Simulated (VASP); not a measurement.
These are PBEsol GGA, VASP's PBE PAW potentials (set 64) (plane waves; VASP) values and carry that method's errors. For the alloy's cell: Settings: 520 eV cut-off, 9×9×3 Γ-centred mesh, tetrahedra with Blöchl corrections, potentials Mg O Ca_sv.

| end member | E (eV/atom) | V (Å³/atom) | gap (eV) |
|---|---|---|---|
| CaO (rock salt) | -6.7056 | 13.62 | 3.53 |
| MgO (rock salt) | -6.2562 | 9.33 | 4.65 |

An ordered cell with a fraction 0.25 of the second end member relaxes to

Ca$_{3}$MgO$_{4}$ has the trigonal space group R-3m, hexagonal axes (No. 166), Pearson symbol hR8. Cell: a = b = 3.2836 Å, c = 32.1933 Å, α = β = 90.00°, γ = 120.00°. Mg on 3a is coordinated by 6 O at 2.226 Å (octahedral). O1 on 6c sees 3 Mg at 2.226 Å and 3 Ca at 2.354 Å (octahedral). O2 on 6c sees 6 Ca at 2.357 Å (octahedral). Ca1 on 6c is surrounded by 6 O at 2.354–2.358 Å (octahedral). Ca2 on 3b is surrounded by 6 O at 2.357 Å (octahedral). (Neighbours: up to the widest gap in distance over summed covalent radii, below 1.35, at either atom; cation-cation and far metal-metal contacts left out.)
(The calculation used a cell of 8 atoms; values per cell refer to that cell.)

Work out the deviation from a linear volume from the cell above, and estimate the mixing energy and the gap.

Its energy is -6.5345 eV/atom, so the mixing energy is 59 meV/atom. The volume of 12.52 Å³/atom lies -0.2 % from the linear mean. MgO's cell stayed at its starting a = 4.21 Å, so so small a deviation shows only that the volume is close to linear, not its exact size. The gap is 3.76 eV against a linear mean of 3.81 eV, a bowing parameter of 0.2 eV for this ordering.
